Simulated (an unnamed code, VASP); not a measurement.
**GaP (GaP, zinc blende at a = 5.38 A): VASP beside the unnamed code**

Wanted: the spread between two codes on one cell, functional and k mesh. The cell is taken from a series of runs on this material, whose earlier steps may have relaxed, scaled, displaced or heated it; both programs get it as it stands.

Calculated with the unnamed code; plane waves, with VASP 6.6.1 beside it; LDA.

### 1. The structure

The structure is cubic, space group F-43m (No. 216). The conventional cell has a = 5.380 Å, b = 5.380 Å, c = 5.380 Å, α = 90.00°, β = 90.00°, γ = 90.00°. Nearest to Ga lie 4 P at 2.33 Å. Nearest to P lie 4 Ga at 2.33 Å. Farther neighbours are not listed.

Coordinates:

```xyz
4
Lattice="5.3800 0.0000 0.0000 0.0000 3.8042 0.0000 0.0000 0.0000 3.8042" Properties=species:S:1:pos:R:3 pbc="T T T"
Ga    0.0000    0.0000    0.0000
Ga    2.6900    1.9021    1.9021
P     1.3450    1.9021    0.0000
P     4.0350    0.0000    1.9021
```

### 2. VASP: single point, LDA

A single point takes one fixed geometry, so differences don't come from the geometry; what else differs is listed under the comparison.

Lines of VASP's logs that name or quote its potential files are left out.

INCAR reads:

```
SYSTEM = GaP
PREC = Accurate
ENCUT = 400
EDIFF = 1E-06
NELM = 120
ISMEAR = -1
SIGMA = 0.02
LREAL = .FALSE.
ALGO = Normal
GGA = PW92
NBANDS = 24
LORBIT = 11
LWAVE = .FALSE.
LCHARG = .FALSE.
ISIF = 2
LASPH = .TRUE.
GGA_COMPAT = .FALSE.
EFERMI = MIDGAP
KPAR = 4
```

POSCAR reads:

```
GaP
1.0
    5.3800000000      0.0000000000      0.0000000000
    0.0000000000      3.8042344828      0.0000000000
    0.0000000000      0.0000000000      3.8042344828
Ga P
2 2
Direct
    0.0000000000      0.0000000000      0.0000000000
    0.5000000000      0.5000000000      0.5000000000
    0.2500000000      0.5000000000      0.0000000000
    0.7500000000      0.0000000000      0.5000000000
```

KPOINTS reads:

```
Automatic mesh
0
Gamma
6 8 8
0 0 0
```

Potentials, in the order of the species: Ga_d and P (LDA family, release 64).

The run is started by

```
mpirun -np 4 vasp_std
```

Numbers of over 12 decimals in the logs are rounded to 6 here.

The program printed:

```text
[banner, memory and clock lines left out]
running    4 mpi-ranks, on    1 nodes
 distrk:  each k-point on    1 cores,    4 groups
 distr:  one band on    1 cores,    1 groups

 POSCAR found type information on POSCAR GaP
 POSCAR found :  2 types and       4 ions
|                                                                             |
|               ----> ADVICE to this user running VASP <----                  |
|                                                                             |
|     You enforced a specific xc type in the INCAR file but a different       |
|     [... a line on the potential file left out ...]
|     I HOPE YOU KNOW WHAT YOU ARE DOING!                                     |
|                                                                             |

 LDA part: xc-table for (Slater(with rela. corr.)+PW92), standard interpolation
 POSCAR, INCAR and KPOINTS ok, starting setup
 FFT: planning ... GRIDC
 FFT: planning ... GRID_SOFT
 FFT: planning ... GRID
 WAVECAR not read
 entering main loop
       N       E                     dE             d eps       ncg     rms          rms(c)
DAV:   1     0.206364427717E+03    0.20636E+03   -0.15559E+04  3016   0.192E+03
DAV:   2     0.328214533017E+00   -0.20604E+03   -0.20031E+03  3200   0.403E+02
DAV:   3    -0.209782585997E+02   -0.21306E+02   -0.21200E+02  3576   0.110E+02
DAV:   4    -0.215514419466E+02   -0.57318E+00   -0.57278E+00  3536   0.199E+01
DAV:   5    -0.215670329564E+02   -0.15591E-01   -0.15588E-01  3760   0.284E+00    0.641E+00
DAV:   6    -0.209999666703E+02    0.56707E+00   -0.98068E-01  4200   0.141E+01    0.389E+00
DAV:   7    -0.209017278603E+02    0.98239E-01   -0.40916E-01  3416   0.343E+00    0.149E+00
DAV:   8    -0.208946100325E+02    0.71178E-02   -0.64924E-02  3600   0.331E+00    0.244E-01
DAV:   9    -0.208939656256E+02    0.64441E-03   -0.91730E-03  3704   0.179E+00    0.672E-02
DAV:  10    -0.208939217845E+02    0.43841E-04   -0.98573E-04  3976   0.362E-01    0.314E-02
DAV:  11    -0.208939469343E+02   -0.25150E-04   -0.19105E-04  4440   0.151E-01    0.302E-02
DAV:  12    -0.208939401494E+02    0.67849E-05   -0.34445E-05  3440   0.578E-02    0.241E-02
DAV:  13    -0.208939394621E+02    0.68735E-06   -0.16424E-06  2528   0.145E-02
   1 F= -.20893939E+02 E0= -.20893939E+02  d E =-.227650E-16
```

From OUTCAR (step 2):

```text
ion  position               nearest neighbor table
   1  0.000  0.000  0.000-   3 2.33   4 2.33   4 2.33   3 2.33
   2  0.500  0.500  0.500-   3 2.33   4 2.33   3 2.33   4 2.33
   3  0.250  0.500  0.000-   1 2.33   2 2.33   2 2.33   1 2.33
   4  0.750  0.000  0.500-   1 2.33   2 2.33   1 2.33   2 2.33

  LATTYP: Found a simple tetragonal cell.
 ALAT       =     3.8042344828
 C/A-ratio  =     1.4142135624

 Subroutine GETGRP returns: Found  8 space group operations
 (whereof  8 operations were pure point group operations)

The static configuration has the point symmetry D_2d.

 Found     60 irreducible k-points:

   k-points           NKPTS =     60   k-points in BZ     NKDIM =     60   number of bands    NBANDS=     24

   dimension x,y,z NGX =    36 NGY =   28 NGZ =   28
   dimension x,y,z NGXF=    72 NGYF=   56 NGZF=   56

   ENCUT  =  400.0 eV  29.40 Ry    5.42 a.u.   8.77  6.20  6.20*2*pi/ulx,y,z

   NELECT =      36.0000    total number of electrons

 k-points in reciprocal lattice and weights: Automatic mesh
   0.00000000  0.00000000  0.00000000       0.003
   0.16666667  0.00000000  0.00000000       0.005
   0.33333333  0.00000000  0.00000000       0.005
   0.50000000  0.00000000  0.00000000       0.003
   0.00000000  0.12500000  0.00000000       0.010
   0.16666667  0.12500000  0.00000000       0.021
   0.33333333  0.12500000  0.00000000       0.021
   0.50000000  0.12500000  0.00000000       0.010
   0.00000000  0.25000000  0.00000000       0.010
[...]
0.33333333  0.50000000  0.50000000       0.005
   0.50000000  0.50000000  0.50000000       0.003

 average (electrostatic) potential at core
       1 -66.2107       2 -66.2107       3 -84.2567       4 -84.2567

 E-fermi :   5.6072

 k-point     1 :       0.0000    0.0000    0.0000
  band No.  band energies     occupation
    ...
     14       2.0724      2.00000
     15       2.0724      2.00000
     16       4.9174      2.00000
     17       4.9177      2.00000
     18       4.9177      2.00000
     19       6.3387      0.00000
     20       6.5647      0.00000
     21       6.8793      0.00000
     22       8.7022      0.00000
     23       8.7023      0.00000
    ...

 k-point     2 :       0.1667    0.0000    0.0000
  band No.  band energies     occupation
    ...
     14       2.1945      2.00000
     15       2.1945      2.00000
     16       4.0481      2.00000
     17       4.5623      2.00000
     18       4.5623      2.00000
     19       6.2967      0.00000
     20       6.9303      0.00000
     21       7.6694      0.00000
     22       8.3842      0.00000
     23       9.1922      0.00000
    ...

 k-point     3 :       0.3333    0.0000    0.0000
  band No.  band energies     occupation
    ...
     14       2.5529      2.00000
     15       2.5529      2.00000
     16       2.6326      2.00000
     17       3.8399      2.00000
     18       3.8399      2.00000
     19       6.4784      0.00000
     20       7.5717      0.00000
     21       7.6865      0.00000
     22       8.7805      0.00000
     23      10.3151      0.00000
    ...

  Total        0.1271876      0.1428232      0.1428232     -0.0000000      0.0000000      0.0000000
  in kB        2.6172101      2.9389515      2.9389515     -0.0000000      0.0000000      0.0000000
  external PRESSURE =       2.8317044 kB  Pullay stress =       0.0000000 kB

  energy-cutoff  :      400.00
  volume of cell :       77.86
      direct lattice vectors                 reciprocal lattice vectors
     5.380000000  0.000000000  0.000000000     0.185873606  0.000000000  0.000000000
     0.000000000  3.804234483  0.000000000     0.000000000  0.262864974  0.000000000
     0.000000000  0.000000000  3.804234483     0.000000000  0.000000000  0.262864974

 POSITION                                       TOTAL-FORCE (eV/Angst)
 -----------------------------------------------------------------------------------
      0.00000      0.00000      0.00000        -0.000000      0.000000      0.000000
      2.69000      1.90212      1.90212        -0.000000     -0.000000      0.000000
      1.34500      1.90212      0.00000         0.000000      0.000000     -0.000000
      4.03500      0.00000      1.90212         0.000000      0.000000     -0.000000
 -----------------------------------------------------------------------------------
    total drift:                                0.000002      0.000000      0.000000

  FREE ENERGIE OF THE ION-ELECTRON SYSTEM (eV)
  ---------------------------------------------------
  free  energy   TOTEN  =       -20.8939394621 eV

  energy  without entropy=      -20.8939394621  energy(sigma->0) =      -20.89393946

 total charge
# of ion       s       p       d       tot
------------------------------------------
    1        0.879   0.903  10.019  11.800
    2        0.879   0.903  10.019  11.800
    3        1.023   1.538   0.000   2.561
    4        1.023   1.538   0.000   2.561
--------------------------------------------------
tot          3.803   4.882  20.038  28.723

[... 3 further parts left out ...]
```

The run ends at a pressure of 0.28 GPa.

### 3. The unnamed code: single point, LDA

The unnamed code runs on its default PAW (the set named soft_2) files.

The same cell, functional (in two slightly different forms), mesh and smearing now go to the unnamed code, which takes its cutoff from its data sets.

input.yaml reads:

```yaml
crystal:
  lattice:
    - [5.38, 0.0, 0.0]
    - [0.0, 3.8042344828, 0.0]
    - [0.0, 0.0, 3.8042344828]
  atoms:
    - { symbol: Ga, position: [0.0, 0.0, 0.0] }
    - { symbol: P, position: [0.25, 0.5, 0.0] }
    - { symbol: Ga, position: [0.5, 0.5, 0.5] }
    - { symbol: P, position: [0.75, 0.0, 0.5] }
kpoints:
  mp_grid: { grid: [6, 8, 8] }
hamiltonian:
  xc: lda
scf:
  occupations: { method: fermi_dirac, width: 0.02 }
  convergence: { dr2_threshold: 1.0e-08 }
output:
  eigenvalues: true
checkpoint:
  write: az.a.run
  compress: false
  write_wavefunctions: false
```

The run is started by

```
dft run input.yaml --threads 4 --pin off --max-ram 8192MiB --backend cpu --events-out ev --progress --plain --runs-dir out
```

The program printed:

```text
Engine: dft, aarch64-unknown-linux-gnu
Pseudopotentials: kind: paw
Pseudopotential: Ga, paw, valence charge 13, recommended cutoff 420 eV (normal), Ga.paw
Pseudopotential: P, paw, valence charge 5, recommended cutoff 420 eV (normal), P.paw
Functional definition: SPW92
  exchange = slater_x
  correlation = pw_c
Crystal: 4 atoms, lattice volume = 77.860 Å³
Basis set: ecut = 420 eV, 1489 PW (Γ)
Bands: 22, of which v1, the nominal top of the filled ones, is band 18 counted from 1 (17 counted from 0)
Symmetry: 16 space group operations
Space group: F-43m (ITA 216), of the structure as read, at distance tolerance 4.3e-5 Å
k-points: 60 of 384 (time reversal used)
Non-local potential: Ga, projectors of the file, l = 0: 2, l = 1: 2, l = 2: 3, l = 3: 1
Non-local potential: P, projectors of the file, l = 0: 2, l = 1: 2, l = 2: 2
PAW form: soft (Blöchl's): semilocal exchange-correlation on the pseudo side does not see the compensation charge
PAW frozen core: Ga, regenerated for the run's functional, and the local potential with it (the file was generated under x = pbe(κ = 0.804, μ = 0.219515), c = pbe(β = 0.066725))
PAW frozen core: P, regenerated for the run's functional, and the local potential with it (the file was generated under x = pbe(κ = 0.804, μ = 0.219515), c = pbe(β = 0.066725))
PAW one-centre angular grid: Ga, 590 points (default); XC on 64 Gauss nodes
PAW one-centre angular grid: P, 110 points (default); XC on 64 Gauss nodes
Initial density: superposition of atomic densities (neutral atoms: chi_scale 0, normalization atom), corrected by the library's trained network
Initial wavefunctions: pseudopotential atomic-orbital guess
Functional: x = slater, c = lda
SCF iter   1: F=—  HF=-8867.545990 eV  |F-HF|=—  |Δ(HF+E_count)|=         —  Δρ=6.76e-3  dr2=3.21e-2  ethr=1.77e-3  ⟨swp⟩=6.9  Hψ=6834  notcnv=0
preconditioner: auto → Resta (q_TF=auto, 2.399 Å⁻¹)  ε∞=4.2  [insulator: Δε(μ)=1.320 eV  Ē_g=14.060 eV  σ=0.020 eV  W_gap=1.00  n_scr=20 (ndim 8)  ℏωp=25.2 eV  f_vac=0.008  D(μ)=0.00/eV (n_scr^D=0)  ε∞_Penn≈4.2]
SCF iter   2: F=—  HF=-8867.535799 eV  |F-HF|=—  |Δ(HF+E_count)|=   1.02e-2  Δρ=3.37e-3  dr2=6.80e-3  ethr=8.91e-5  ⟨swp⟩=2.1  Hψ=2329  notcnv=0
SCF iter   3: F=—  HF=-8867.534055 eV  |F-HF|=—  |Δ(HF+E_count)|=   1.74e-3  Δρ=5.24e-4  dr2=2.16e-4  ethr=1.89e-5  ⟨swp⟩=2.2  Hψ=2020  notcnv=0
SCF iter   4: F=—  HF=-8867.534097 eV  |F-HF|=—  |Δ(HF+E_count)|=   4.21e-5  Δρ=3.02e-4  dr2=5.54e-5  ethr=6.00e-7  ⟨swp⟩=2.0  Hψ=2400  notcnv=0
SCF iter   5: F=—  HF=-8867.534038 eV  |F-HF|=—  |Δ(HF+E_count)|=   5.87e-5  Δρ=8.45e-5  dr2=6.22e-6  ethr=1.54e-7  ⟨swp⟩=2.0  Hψ=2408  notcnv=0
SCF iter   6: F=—  HF=-8867.534039 eV  |F-HF|=—  |Δ(HF+E_count)|=   7.19e-7  Δρ=1.95e-5  dr2=2.31e-7  ethr=1.73e-8  ⟨swp⟩=2.0  Hψ=1594  notcnv=0
SCF iter   7: F=-8867.534039 eV  HF=-8867.534039 eV  |F-HF|=1.14e-9  |Δ(HF+E_count)|=   6.14e-8  Δρ=2.32e-6  dr2=4.08e-9  ethr=2.78e-11  ⟨swp⟩=2.7  Hψ=4896  notcnv=0
SCF 1 converged in 7 iterations: F = -8867.534039 eV  dr2 = 4.08e-9
  greatest PAW one-centre occupation: 0.994 electrons in one spin orbital (limit 2), on the Ga atom at site 2 (counted from 0), in its partial waves of l = 2
SCF converged after 7 iterations
Free energy (F): -8867.534039 eV
Harris-Foulkes:  -8867.534039 eV  (|F-HF|=1.14e-9)
Internal energy: -8867.534039 eV  (E = F + TS)
E sigma→0 (E₀):  -8867.534039 eV
Fermi energy:    8.032308 eV
--- Per-component energies (eV) ---
  E_band       = -114.362904
  E_kinetic    = 375.784852
  E_local      = -4359.216567  (includes V_loc(G=0)·N_el)
  E_nonlocal   = 924.088164
  E_hartree    = 2014.799024
  E_xc         = -261.544528
  E_vxc        = -240.978248  (∫ρ·V_xc dr)
  E_paw        = -4905.444469  (= ΣΔE_a)
  E_vpaw       = -843.639428  (= ΣTr[D̂ρ^β])
  E_aug_tail   = -0.000256  (compensation charges beyond the density's cutoff)
  E_ewald      = -2659.691921
  E_core_change = 3.691663  (= ΣΔE_core)
  E_smearing   = -0.000000  (= −TS)
  E_closure    = 0.000000  (closes the sum)
  Σ components = -8867.534039   (vs F -8867.534039, Δ=0.00e0)
--- Band table (eV; the first three rows and the last of 60) ---
  k-point 0: bands = [... 14 lower, 4.4957, 7.3428, 7.3431, 7.3431, 8.7615, 8.9828, 9.2771, 11.1186]
  k-point 1: bands = [... 14 lower, 4.6120, 6.1817, 6.9119, 7.2791, 8.9813, 9.9437, 9.9495, 11.1864]
  k-point 2: bands = [... 14 lower, 4.4906, 4.9474, 5.8844, 7.0563, 9.3459, 10.4144, 11.5550, 11.6436]
  k-point 59: bands = [... 14 lower, 3.5345, 3.5345, 3.6765, 3.6765, 11.9436, 11.9436, 12.2744, 12.2744]
```

The job ended after 2.5 s (4 threads of Arm Neoverse V1, shared host; peak memory 0.5 GiB).

### 4. Side by side

Known differences besides the potentials themselves: the cutoff is 420 eV in the unnamed code and 400 eV in VASP; VASP's log shows a relativistic correction to its local exchange, the unnamed code's none. Total energies have different zeros and are not compared.

Both answers:

```
              quantity  unnamed  VASP  difference
gap on the k mesh (eV)   1.374  1.379      -0.005
```

A gap on the mesh is an upper bound, since the band edges may lie between its points.

### 5. Results

```json
{
  "difference in gap on the k mesh (single point, LDA)": "-0.0046 eV"
}
```

What this shows: The difference in gap on the k mesh is -0.0046 eV (single point, LDA), within the 0.08 eV picked in this series as the mark of a large difference. Such differences can come from data sets, numerical settings and the points named under the comparisons, not from the functional's error against experiment.

[Lines on the potential files, build, host, timing and source positions are cut from VASP's logs without a mark.]

[Logs are printed without paths, hosts, clocks, repeated set-up lines and the standing remarks that a program may print on its own settings, such as how far it seeks lower states.]

[Hosts, paths, dates, database ids (printed as entryN), source tags and the programs' standing remarks are cut or masked in the printed files.]

[VASP runs that did not converge can be left out without a line of their own.]
